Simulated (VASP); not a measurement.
Consider the following.

```
CELL_PARAMETERS angstrom
      3.09538     0.00000     0.00000
      0.00000     3.09538     0.00000
      0.00000     0.00000    28.08993
ATOMIC_POSITIONS crystal
  N  0.00000 0.50000 0.30520
  N  0.00000 0.50000 0.46104
  N  0.50000 0.00000 0.38312
  N  0.00000 0.50000 0.61688
  N  0.50000 0.00000 0.53896
  N  0.50000 0.00000 0.69480
  Nb 0.50000 0.00000 0.30520
  Nb 0.00000 0.50000 0.38312
  Nb 0.50000 0.00000 0.46104
  Nb 0.00000 0.50000 0.53896
  Nb 0.50000 0.00000 0.61688
  Nb 0.00000 0.50000 0.69480
```

These are PBEsol GGA, VASP's PBE PAW potentials (set 64) (plane waves; VASP) values and carry that method's errors. Settings: PREC = Normal, EDIFF = 1E-5, 450 eV cut-off, 9×9×1 Γ-centred mesh, first-order Methfessel-Paxton smearing of 0.10 eV, potentials N Nb_sv.

**Question.** The ions are relaxed. What does this cell relax into?

**Answer.** 
```
CELL_PARAMETERS angstrom
      3.09538     0.00000     0.00000
      0.00000     3.09538     0.00000
      0.00000     0.00000    28.08993
ATOMIC_POSITIONS crystal
  N  0.00000 0.50000 0.29742
  N  0.00000 0.50000 0.45729
  N  0.50000 0.00000 0.38405
  N  0.00000 0.50000 0.61595
  N  0.50000 0.00000 0.54271
  N  0.50000 0.00000 0.70258
  Nb 0.50000 0.00000 0.30947
  Nb 0.00000 0.50000 0.37942
  Nb 0.50000 0.00000 0.46488
  Nb 0.00000 0.50000 0.53512
  Nb 0.50000 0.00000 0.62058
  Nb 0.00000 0.50000 0.69053
```

**Question.** How much energy does the relaxation gain?

**Answer.** The energy (σ→0) changes by -78.1 meV/atom, in 18 ionic steps.

The cell is a thin slab with vacuum, built from NbN (rock salt, the cubic δ form, which competes with hexagonal ones): (100) face.
